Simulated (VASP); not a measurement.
A convergence study with VASP on MnO (rock salt, AFM-II order): a few settings are varied, all else stays as given below, so the limit is that of these other settings. The cell's lengths are 1 % over those of the tabulated start and one atom is moved, so it is off equilibrium.

```xyz
4
Lattice="4.4844 2.2422 2.2422 2.2422 4.4844 2.2422 2.2422 2.2422 4.4844" Properties=species:S:1:pos:R:3 pbc="T T T"
Mn     0.0000     0.0000     0.0000
Mn     4.4844     4.4844     4.4844
O      2.2422     2.2422     2.2422
O      6.7872     6.7266     6.7266
```
Starting moments (μB, in the order of the record's atoms Mn Mn O O): 5.0 -5.0 0.0 0.0.

Computed with PBE GGA, VASP's PBE PAW potentials (set 64) (plane waves; VASP). The last row used: 700 eV cut-off, 7×7×7 Γ-centred mesh, Gaussian smearing of 0.050 eV, potentials Mn_sv O.

Gaps are read on the run's mesh, which can miss a band edge. Energies of different potentials or hybrids have different zeros.

```tsv
setting	E (eV/atom)	pressure (GPa)	largest force (eV/Å)	gap on the mesh (eV)	plane waves
ENCUT = 300, POTCAR Mn_pv O	-8.3581	-37.06	0.251	0.630	551
ENCUT = 400, POTCAR Mn_pv O	-8.2794	-9.30	0.223	0.680	831
ENCUT = 520, POTCAR Mn_pv O	-8.2723	-4.06	0.226	0.687	1226
ENCUT = 700, POTCAR Mn_pv O	-8.2746	-4.29	0.226	0.689	1909
ENCUT = 900, POTCAR Mn_pv O	-8.2752	-3.97	0.226	0.689	2791
ENCUT = 300, POTCAR Mn O	-8.3506	-37.13	0.254	0.660	551
ENCUT = 400, POTCAR Mn O	___	___	___	___	831
ENCUT = 520, POTCAR Mn O	-8.2683	-4.40	0.226	0.714	1226
ENCUT = 700, POTCAR Mn O	-8.2706	-4.60	0.225	0.716	1909
ENCUT = 900, POTCAR Mn O	___	___	0.225	___	2791
ENCUT = 300, POTCAR Mn_sv O	-8.0726	-157.25	0.308	0.825	551
ENCUT = 400, POTCAR Mn_sv O	-8.3113	-10.39	0.222	0.659	831
ENCUT = 520, POTCAR Mn_sv O	-8.3060	-6.10	0.222	0.659	1226
ENCUT = 700, POTCAR Mn_sv O	-8.3085	-4.86	0.218	0.659	1909
```

Question: Fill in the missing entries.

Answer: 
- ENCUT = 900, POTCAR Mn O, E (eV/atom): -8.2712
- ENCUT = 900, POTCAR Mn O, pressure (GPa): -4.33
- ENCUT = 900, POTCAR Mn O, gap on the mesh (eV): 0.717
- ENCUT = 400, POTCAR Mn O, E (eV/atom): -8.2764
- ENCUT = 400, POTCAR Mn O, pressure (GPa): -9.11
- ENCUT = 400, POTCAR Mn O, largest force (eV/Å): 0.224
- ENCUT = 400, POTCAR Mn O, gap on the mesh (eV): 0.710

Left out are rungs that failed or repeat a setting and relaxations that didn't move; long series are thinned to 24 rows.

The compound is MnO in the rock salt, AFM-II order structure. The cell was not relaxed at this level, forces remain on its atoms. The spin order is the one that the start imposed; others were not tried in this run.
